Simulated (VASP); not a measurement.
A convergence study with VASP on PtS2 (1T layered): a few settings are varied, all else stays as given below, so the limit is that of these other settings.

```
PtS2
1.0
    1.77000    -3.06573     0.00000
    1.77000     3.06573     0.00000
    0.00000     0.00000     5.04000
Pt S
1 2
Direct
  0.00000   0.00000   0.00000
  0.33333   0.66667   0.23000
  0.66667   0.33333   0.77000
```

Computed with HSE06 screened hybrid, VASP's PBE PAW potentials (set 64) (plane waves; VASP 6.6.1). The last row used: 520 eV cut-off, 4×4×2 Γ-centred mesh, Gaussian smearing of 0.050 eV, potentials Pt S.

Unless said otherwise, spin-orbit coupling is left out, though it shifts the bands of the heavy elements here.

```csv
setting,E (eV/atom),pressure (GPa),largest force (eV/Å),electronic steps
"ENCUT = 300, PRECFOCK = Fast",-6.2232,4.80,0.702,16
"ENCUT = 400, PRECFOCK = Fast",(withheld),5.28,0.702,16
"ENCUT = 520, PRECFOCK = Fast",(withheld),5.28,0.704,16
"ENCUT = 300, PRECFOCK = Normal",-6.2235,4.80,0.702,16
"ENCUT = 400, PRECFOCK = Normal",-6.2249,5.28,0.702,16
"ENCUT = 520, PRECFOCK = Normal",-6.2254,5.28,0.704,16
"ENCUT = 300, PRECFOCK = Accurate",-6.2235,4.80,0.702,16
"ENCUT = 400, PRECFOCK = Accurate",-6.2249,5.28,0.702,16
"ENCUT = 520, PRECFOCK = Accurate",-6.2254,5.28,0.704,16
```

Q: What belongs in the gaps?

A: 
- ENCUT = 400, PRECFOCK = Fast, E (eV/atom): -6.2247
- ENCUT = 520, PRECFOCK = Fast, E (eV/atom): -6.2252

Left out are rungs that failed or repeat a setting and relaxations that didn't move; long series are thinned to 24 rows.

The compound is PtS2 in the 1T layered structure. The cell was not relaxed at this level, forces remain on its atoms.
